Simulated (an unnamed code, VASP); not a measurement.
## CdSe in two plane-wave programs

Wanted: the spread between two codes on one cell, functional and k mesh. The cell is taken from a series of runs on this material, whose earlier steps may have relaxed, scaled, displaced or heated it; both programs get it as it stands.

Method: plane waves, with VASP 6.6.1 beside it; PBEsol, in the unnamed code.

**1. Starting point**

The cell holds 2 atoms: 1 Cd and 1 Se. Cell: a = 4.231 Å, b = 4.231 Å, c = 24.400 Å, α = 90.0°, β = 90.0°, γ = 120.0°. Vacuum lies along c.

**2. VASP: zone-centre phonons, PBEsol, pair 1**

Second derivatives magnify differences that forces hide, and they need a tight electronic threshold.

Lines of VASP's logs that name or quote its potential files are left out.

File INCAR:

```
SYSTEM = CdSe
PREC = Accurate
ENCUT = 500
EDIFF = 1E-08
NELM = 120
ISMEAR = 0
SIGMA = 0.01
LREAL = .FALSE.
ALGO = Normal
GGA = PS
NBANDS = 15
LORBIT = 11
LWAVE = .FALSE.
LCHARG = .FALSE.
ISIF = 2
IBRION = 8
LASPH = .TRUE.
GGA_COMPAT = .FALSE.
EFERMI = MIDGAP
NELMDL = -8
KPAR = 2
```

File POSCAR:

```
CdSe
1.0
    4.2306131057      0.0000000000      0.0000000000
   -2.1153065528      3.6638184231      0.0000000000
    0.0000000000      0.0000000000     24.4000000000
Cd Se
1 1
Direct
    0.3333333333      0.6666666667      0.4207194765
    0.6666666666      0.3333333334      0.3989526547
```

File KPOINTS:

```
Automatic mesh
0
Gamma
9 9 1
0 0 0
```

PAW data sets: Cd and Se (PBE family, release 64).

On the command line:

```bash
> mpirun -np 2 vasp_std
```

Numbers of over 12 decimals in the logs are rounded to 6 here.

Log:

```text
[banner, memory and clock lines left out]
running    2 mpi-ranks, on    1 nodes
 distrk:  each k-point on    1 cores,    2 groups
 distr:  one band on    1 cores,    1 groups

 POSCAR found type information on POSCAR CdSe
 POSCAR found :  2 types and       2 ions
|                                                                             |
|               ----> ADVICE to this user running VASP <----                  |
|                                                                             |
|     You enforced a specific xc type in the INCAR file but a different       |
|     [... a line on the potential file left out ...]
|     I HOPE YOU KNOW WHAT YOU ARE DOING!                                     |
|                                                                             |

 LDA part: xc-table for (Slater+PW92), standard interpolation
 POSCAR, INCAR and KPOINTS ok, starting setup
 FFT: planning ... GRIDC
 FFT: planning ... GRID_SOFT
 FFT: planning ... GRID
 WAVECAR not read
 entering main loop
       N       E                     dE             d eps       ncg     rms          rms(c)
DAV:   1     0.147608379394E+03    0.14761E+03   -0.51818E+03   360   0.781E+02
DAV:   2     0.880311905405E+01   -0.13881E+03   -0.12767E+03   484   0.183E+02
DAV:   3    -0.578071389363E+01   -0.14584E+02   -0.14494E+02   409   0.769E+01
DAV:   4    -0.605234972532E+01   -0.27164E+00   -0.27129E+00   451   0.111E+01
DAV:   5    -0.605535964394E+01   -0.30099E-02   -0.30091E-02   437   0.960E-01
DAV:   6    -0.605540497240E+01   -0.45328E-04   -0.45328E-04   444   0.123E-01
DAV:   7    -0.605540598502E+01   -0.10126E-05   -0.10126E-05   486   0.166E-02
DAV:   8    -0.605540601247E+01   -0.27449E-07   -0.27414E-07   472   0.265E-03    0.683E+00
DAV:   9    -0.552019260515E+01    0.53521E+00   -0.10707E+00   495   0.120E+01    0.510E+00
DAV:  10    -0.548994893463E+01    0.30244E-01   -0.42136E-01   479   0.402E+00    0.137E+00
DAV:  11    -0.548339019999E+01    0.65587E-02   -0.62414E-02   424   0.284E+00    0.323E-01
DAV:  12    -0.548318644186E+01    0.20376E-03   -0.55156E-03   479   0.827E-01    0.969E-02
DAV:  13    -0.548328335604E+01   -0.96914E-04   -0.36566E-04   451   0.162E-01    0.499E-02
DAV:  14    -0.548336111201E+01   -0.77756E-04   -0.40266E-04   444   0.116E-01    0.197E-02
[...]
DAV:  22    -0.548394298358E+01   -0.86892E-05   -0.33029E-07   451   0.212E-03    0.439E-04
DAV:  23    -0.548394578723E+01   -0.28037E-05   -0.79786E-08   389   0.866E-04    0.172E-04
DAV:  24    -0.548394708785E+01   -0.13006E-05   -0.34063E-08   374   0.661E-04    0.184E-04
DAV:  25    -0.548394758163E+01   -0.49377E-06   -0.85760E-09   388   0.346E-04    0.106E-04
DAV:  26    -0.548394767724E+01   -0.95610E-07    0.35850E-10   355   0.130E-04    0.452E-05
DAV:  27    -0.548394773077E+01   -0.53537E-07    0.71741E-10   306   0.650E-05    0.122E-05
DAV:  28    -0.548394774323E+01   -0.12461E-07    0.11885E-09   334   0.281E-05    0.157E-05
DAV:  29    -0.548394774659E+01   -0.33529E-08    0.13022E-09   306   0.165E-05
   1 F= -.54839477E+01 E0= -.54839477E+01  d E =0.000000E+00
 Linear response reoptimize wavefunctions to high precision
DAV:   1    -0.548394774788E+01   -0.12888E-08    0.13291E-09   320   0.945E-06
DAV:   2    -0.548394774794E+01   -0.64119E-10    0.13522E-09   306   0.264E-06
DAV:   3    -0.548394774787E+01    0.67757E-10    0.13467E-09   390   0.992E-07
 Linear response DOF=           4
 Linear response progress:
  Degree of freedom:   1/  4
       N       E                     dE             d eps       ncg     rms          rms(c)
RMM:   1    -0.430790752056E+00   -0.43079E+00   -0.22514E-01  2192   0.339E+00
RMM:   2    -0.429830663631E+00    0.96009E-03   -0.26686E-03  1973   0.385E-01    0.138E-01
RMM:   3    -0.429561723080E+00    0.26894E-03   -0.51405E-05  1882   0.492E-02    0.814E-02
RMM:   4    -0.429253508392E+00    0.30821E-03   -0.28189E-05  1925   0.372E-02    0.540E-03
RMM:   5    -0.429261696148E+00   -0.81878E-05   -0.10271E-06  2200   0.679E-03    0.210E-03
RMM:   6    -0.429287137419E+00   -0.25441E-04   -0.57891E-07  2229   0.364E-03    0.475E-04
RMM:   7    -0.429285034086E+00    0.21033E-05   -0.17974E-08  2150   0.891E-04    0.233E-04
RMM:   8    -0.429285392078E+00   -0.35799E-06   -0.24658E-08  2215   0.602E-04    0.842E-05
RMM:   9    -0.429285135410E+00    0.25667E-06   -0.29010E-10  2248   0.145E-04    0.278E-05
RMM:  10    -0.429285125640E+00    0.97697E-08    0.44340E-09  2012   0.845E-05    0.734E-06
 first order change of Fermi-energy  -0.62711E+00
 force on displaced ion       1 direction 1 :  -9.168   0.000  -0.000
 Linear response progress:
  Degree of freedom:   2/  4
       N       E                     dE             d eps       ncg     rms          rms(c)
RMM:   1    -0.447303107557E+00   -0.44730E+00   -0.22908E-01   669   0.335E+00
RMM:   2    -0.447934659307E+00   -0.63155E-03   -0.22983E-03   576   0.348E-01    0.812E-02
RMM:   3    -0.447550099478E+00    0.38456E-03   -0.51284E-05   607   0.524E-02    0.537E-02
RMM:   4    -0.447073564764E+00    0.47653E-03   -0.61756E-05   677   0.428E-02    0.805E-03
RMM:   5    -0.447088567901E+00   -0.15003E-04   -0.15781E-06   633   0.105E-02    0.325E-03
RMM:   6    -0.447111319022E+00   -0.22751E-04   -0.63317E-07   691   0.457E-03    0.153E-03
RMM:   7    -0.447120123169E+00   -0.88041E-05   -0.31862E-07   681   0.265E-03    0.775E-04
RMM:   8    -0.447134772874E+00   -0.14650E-04   -0.29096E-07   664   0.219E-03    0.431E-04
RMM:   9    -0.447139621374E+00   -0.48485E-05   -0.22782E-07   720   0.136E-03    0.290E-04
RMM:  10    -0.447142430476E+00   -0.28091E-05   -0.18060E-07   710   0.120E-03    0.155E-04
RMM:  11    -0.447142530763E+00   -0.10029E-06   -0.36504E-08   705   0.504E-04    0.887E-05
RMM:  12    -0.447142476189E+00    0.54574E-07   -0.41802E-08   716   0.444E-04    0.428E-05
RMM:  13    -0.447142366319E+00    0.10987E-06   -0.40758E-09   719   0.128E-04    0.232E-05
RMM:  14    -0.447142307587E+00    0.58732E-07   -0.58940E-09   736   0.145E-04    0.118E-05
RMM:  15    -0.447142361534E+00   -0.53948E-07   -0.15097E-09   716   0.503E-05    0.765E-06
RMM:  16    -0.447142391209E+00   -0.29674E-07   -0.14189E-09   738   0.443E-05    0.402E-06
RMM:  17    -0.447142392588E+00   -0.13796E-08   -0.17322E-09   732   0.257E-05    0.264E-06
 first order change of Fermi-energy   0.74563E+00
 force on displaced ion       1 direction 3 :  -0.000   0.000  -1.406
 Linear response progress:
  Degree of freedom:   3/  4
       N       E                     dE             d eps       ncg     rms          rms(c)
RMM:   1    -0.821445731608E-01   -0.82145E-01    0.11938E-01  3114   0.145E+00
RMM:   2    -0.829897298689E-01   -0.84516E-03   -0.22041E-03  2084   0.316E-01    0.162E-01
RMM:   3    -0.831763220914E-01   -0.18659E-03   -0.17120E-04  1940   0.746E-02    0.889E-02
RMM:   4    -0.834801672518E-01   -0.30385E-03   -0.99170E-05  2204   0.540E-02    0.107E-02
RMM:   5    -0.834852963032E-01   -0.51291E-05   -0.20851E-06  2223   0.113E-02    0.393E-03
RMM:   6    -0.834804703312E-01    0.48260E-05    0.54119E-07  2296   0.223E-03    0.204E-03
RMM:   7    -0.834845143934E-01   -0.40441E-05    0.47666E-07  2220   0.141E-03    0.360E-04
RMM:   8    -0.834854151140E-01   -0.90072E-06    0.17682E-07  2230   0.396E-04    0.906E-05
RMM:   9    -0.834855476644E-01   -0.13255E-06   -0.49000E-09  2176   0.198E-04    0.228E-05
RMM:  10    -0.834857255858E-01   -0.17792E-06   -0.60137E-09  2342   0.452E-05    0.139E-05
RMM:  11    -0.834858367066E-01   -0.11112E-06    0.87529E-09  2087   0.289E-05    0.517E-06
RMM:  12    -0.834858185666E-01    0.18140E-07    0.13446E-08  2236   0.741E-06    0.121E-06
RMM:  13    -0.834858137973E-01    0.47693E-08   -0.57952E-09  2042   0.451E-06    0.411E-07
 first order change of Fermi-energy   0.62707E+00
 force on displaced ion       2 direction 1 :  -9.143   0.000   0.000
 Linear response progress:
  Degree of freedom:   4/  4
       N       E                     dE             d eps       ncg     rms          rms(c)
RMM:   1    -0.109313206464E+00   -0.10931E+00    0.71237E-02   839   0.126E+00
RMM:   2    -0.107910895318E+00    0.14023E-02   -0.17765E-03   582   0.263E-01    0.852E-02
RMM:   3    -0.107939921993E+00   -0.29027E-04   -0.11519E-04   668   0.655E-02    0.543E-02
RMM:   4    -0.108019578941E+00   -0.79657E-04   -0.75830E-05   678   0.427E-02    0.150E-02
RMM:   5    -0.107998647553E+00    0.20931E-04   -0.33795E-06   671   0.124E-02    0.357E-03
RMM:   6    -0.107990421847E+00    0.82257E-05   -0.17503E-07   687   0.238E-03    0.133E-03
RMM:   7    -0.107987387708E+00    0.30341E-05   -0.17839E-07   687   0.161E-03    0.601E-04
RMM:   8    -0.107982047284E+00    0.53404E-05   -0.16495E-07   685   0.144E-03    0.306E-04
RMM:   9    -0.107979449925E+00    0.25974E-05   -0.99052E-08   678   0.920E-04    0.183E-04
RMM:  10    -0.107978840710E+00    0.60921E-06   -0.50344E-08   708   0.515E-04    0.971E-05
RMM:  11    -0.107979157103E+00   -0.31639E-06   -0.39947E-08   711   0.419E-04    0.447E-05
RMM:  12    -0.107979182431E+00   -0.25327E-07   -0.96942E-09   727   0.194E-04    0.269E-05
RMM:  13    -0.107979073914E+00    0.10852E-06   -0.81780E-09   726   0.154E-04    0.246E-05
RMM:  14    -0.107979137710E+00   -0.63796E-07   -0.48889E-09   724   0.425E-05    0.774E-06
RMM:  15    -0.107979216517E+00   -0.78807E-07   -0.21314E-08   733   0.519E-05    0.523E-06
RMM:  16    -0.107979223716E+00   -0.71996E-08   -0.28888E-08   718   0.225E-05    0.292E-06
 first order change of Fermi-energy  -0.74516E+00
 force on displaced ion       2 direction 3 :  -0.000  -0.000  -1.356
 Linear response finished
```

From OUTCAR (step 2):

```text
ion  position               nearest neighbor table
   1  0.333  0.667  0.421-   2 2.50   2 2.50   2 2.50
   2  0.667  0.333  0.399-   1 2.50   1 2.50   1 2.50

  LATTYP: Found a hexagonal cell.
 ALAT       =     4.2306131057
 C/A-ratio  =     5.7674855607

 Subroutine GETGRP returns: Found  6 space group operations
 (whereof  6 operations were pure point group operations)

The static configuration has the point symmetry C_3v.

 Found     12 irreducible k-points:

   k-points           NKPTS =     12   k-points in BZ     NKDIM =     12   number of bands    NBANDS=     15

   dimension x,y,z NGX =    32 NGY =   32 NGZ =  180
   dimension x,y,z NGXF=    64 NGYF=   64 NGZF=  360

   ENCUT  =  500.0 eV  36.75 Ry    6.06 a.u.   7.71  7.71 44.49*2*pi/ulx,y,z

   NELECT =      18.0000    total number of electrons

 k-points in reciprocal lattice and weights: Automatic mesh
   0.00000000  0.00000000  0.00000000       0.012
   0.11111111  0.00000000  0.00000000       0.074
   0.22222222  0.00000000  0.00000000       0.074
   0.33333333  0.00000000  0.00000000       0.074
   0.44444444  0.00000000  0.00000000       0.074
   0.11111111  0.11111111  0.00000000       0.074
   0.22222222  0.11111111  0.00000000       0.148
   0.33333333  0.11111111  0.00000000       0.148
   0.44444444  0.11111111  0.00000000       0.074
   0.22222222  0.22222222  0.00000000       0.074
   0.33333333  0.22222222  0.00000000       0.148
   0.33333333  0.33333333  0.00000000       0.025

 average (electrostatic) potential at core
       1 -45.2466       2 -61.4456

  Total        1.6945652      1.6945652      0.0156666      0.0000000      0.0000000      0.0000000
  in kB        7.1786337      7.1786337      0.0663679      0.0000000      0.0000000      0.0000000
  external PRESSURE =       4.8078784 kB  Pullay stress =       0.0000000 kB

  energy-cutoff  :      500.00
  volume of cell :      378.20
      direct lattice vectors                 reciprocal lattice vectors
     4.230613106  0.000000000  0.000000000     0.236372359  0.136469645  0.000000000
    -2.115306553  3.663818423  0.000000000     0.000000000  0.272939290  0.000000000
     0.000000000  0.000000000 24.400000000     0.000000000  0.000000000  0.040983607

 POSITION                                       TOTAL-FORCE (eV/Angst)
 -----------------------------------------------------------------------------------
     -0.00000      2.44255     10.26556         0.000000      0.000000      0.040204
      2.11531      1.22127      9.73444        -0.000000     -0.000000     -0.040204
 -----------------------------------------------------------------------------------
    total drift:                                0.000000      0.000000      0.000266

 Eigenvectors and eigenvalues of the dynamical matrix
 ----------------------------------------------------

   1 f  =    6.944933 THz    43.636299 2PiTHz  231.658016 cm-1    28.721920 meV
             X         Y         Z           dx          dy          dz
     -0.000000  2.442546 10.265555     0.531010    0.362325    0.000000
      2.115307  1.221273  9.734445    -0.632736   -0.431735   -0.000000

   2 f  =    6.944933 THz    43.636299 2PiTHz  231.658016 cm-1    28.721920 meV
             X         Y         Z           dx          dy          dz
     -0.000000  2.442546 10.265555     0.362325   -0.531010   -0.000000
      2.115307  1.221273  9.734445    -0.431735    0.632736    0.000000

   3 f  =    2.693587 THz    16.924307 2PiTHz   89.848397 cm-1    11.139776 meV
             X         Y         Z           dx          dy          dz
     -0.000000  2.442546 10.265555    -0.000000    0.000000   -0.649072
      2.115307  1.221273  9.734445    -0.000000    0.000000    0.760727

   4 f/i=    0.004576 THz     0.028750 2PiTHz    0.152629 cm-1     0.018924 meV
             X         Y         Z           dx          dy          dz
     -0.000000  2.442546 10.265555    -0.756610    0.119547   -0.000000
      2.115307  1.221273  9.734445    -0.634968    0.100327   -0.000000

   5 f/i=    0.004576 THz     0.028750 2PiTHz    0.152629 cm-1     0.018924 meV
             X         Y         Z           dx          dy          dz
     -0.000000  2.442546 10.265555     0.119547    0.756610   -0.000000
      2.115307  1.221273  9.734445     0.100327    0.634968   -0.000000

   6 f/i=    0.023745 THz     0.149193 2PiTHz    0.792044 cm-1     0.098201 meV
             X         Y         Z           dx          dy          dz
     -0.000000  2.442546 10.265555     0.000000    0.000000    0.760727
      2.115307  1.221273  9.734445     0.000000    0.000000    0.649072

 ELASTIC MODULI CONTR FROM IONIC RELAXATION (kBar)
 Direction    XX          YY          ZZ          XY          YZ          ZX
 --------------------------------------------------------------------------------
 XX        -133.6209    -14.9626    -10.3967     -0.0000    -24.0641     -0.0000
 YY         -14.9626   -133.6209    -10.3967     -0.0000     24.0641      0.0000
 ZZ         -10.3967    -10.3967     -1.4550     -0.0000     -0.0000     -0.0000
 XY          -0.0000     -0.0000     -0.0000    -59.3291      0.0000    -26.5576
 YZ         -24.0641     24.0641     -0.0000      0.0000     -9.7605     -0.0000
 ZX          -0.0000      0.0000     -0.0000    -26.5576     -0.0000    -11.8880
 --------------------------------------------------------------------------------
```

(Part 1 of 3 ends here.)

[Lines on the potential files, build, host, timing and source positions are cut from VASP's logs without a mark.]

[Logs are printed without paths, hosts, clocks, repeated set-up lines and the standing remarks that a program may print on its own settings, such as how far it seeks lower states.]

[Hosts, paths, dates, database ids (printed as entryN), source tags and the programs' standing remarks are cut or masked in the printed files.]

[VASP runs that did not converge can be left out without a line of their own.]
